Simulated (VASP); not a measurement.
# YF₃: harmonic vibrations of a molecule

YF₃, molecule in box, 4 atoms in the cell. PBE, harmonic vibrations; PAW potentials F, Y_sv (PBE set).

## Input

INCAR.step1:
```
PREC = Accurate
ENCUT = 400
EDIFF = 1E-8
ISMEAR = 0
SIGMA = 0.01
ISYM = 0
LREAL = F
LASPH = T
NELM = 100
ALGO = Normal
LWAVE = F
LCHARG = F
IBRION = 2
NSW = 150
ISIF = 2
EDIFFG = -0.005
POTIM = 0.5
```

INCAR.step2:
```
PREC = Accurate
ENCUT = 400
EDIFF = 1E-8
ISMEAR = 0
SIGMA = 0.01
ISYM = 0
LREAL = F
LASPH = T
NELM = 100
ALGO = Normal
LWAVE = F
LCHARG = F
IBRION = 5
NFREE = 2
POTIM = 0.015
NSW = 1
```

KPOINTS:
```
k-points
0
Gamma
  1 1 1
```

POSCAR.step1:
```
YF3
1.0
   11.0000000000      0.0000000000      0.0000000000
    0.0000000000     13.0000000000      0.0000000000
    0.0000000000      0.0000000000     13.0000000000
F Y
3 1
Direct
    0.4892954500      0.5529423100      0.6293692300
    0.5702772700      0.3857730800      0.4340923100
    0.4320863600      0.6174576900      0.3758615400
    0.4971863600      0.5187115400      0.4797923100
```

Commands (each step's output is kept before the next begins):
```
cat potpaw_PBE.64/F/POTCAR potpaw_PBE.64/Y_sv/POTCAR > POTCAR
cp INCAR.step1 INCAR
cp POSCAR.step1 POSCAR
mpirun -np 4 vasp_gam > vasp.out
cp CONTCAR POSCAR
cp INCAR.step2 INCAR
mpirun -np 4 vasp_gam > vasp.out
```

## Result

- Vibrations (cm⁻¹; a negative value is imaginary): 573, 572, 558, 140, 140, 44
- Zero-point energy (eV): 0.126
- Translations and rotations, which should read zero (cm⁻¹): -30, -18, -5, 1, 14, 26
- Vibrational entropy at 298 K (meV/K): 0.529
- Displaced cells: 24
- Ionic steps, all stages: 107
- Electronic steps, all stages: 1999

VASP 6.6.1 took 4093 s on 4 cores (Intel Xeon Platinum 8259CL @ 2.50GHz (Skylake/Cascade Lake)), a shared host.
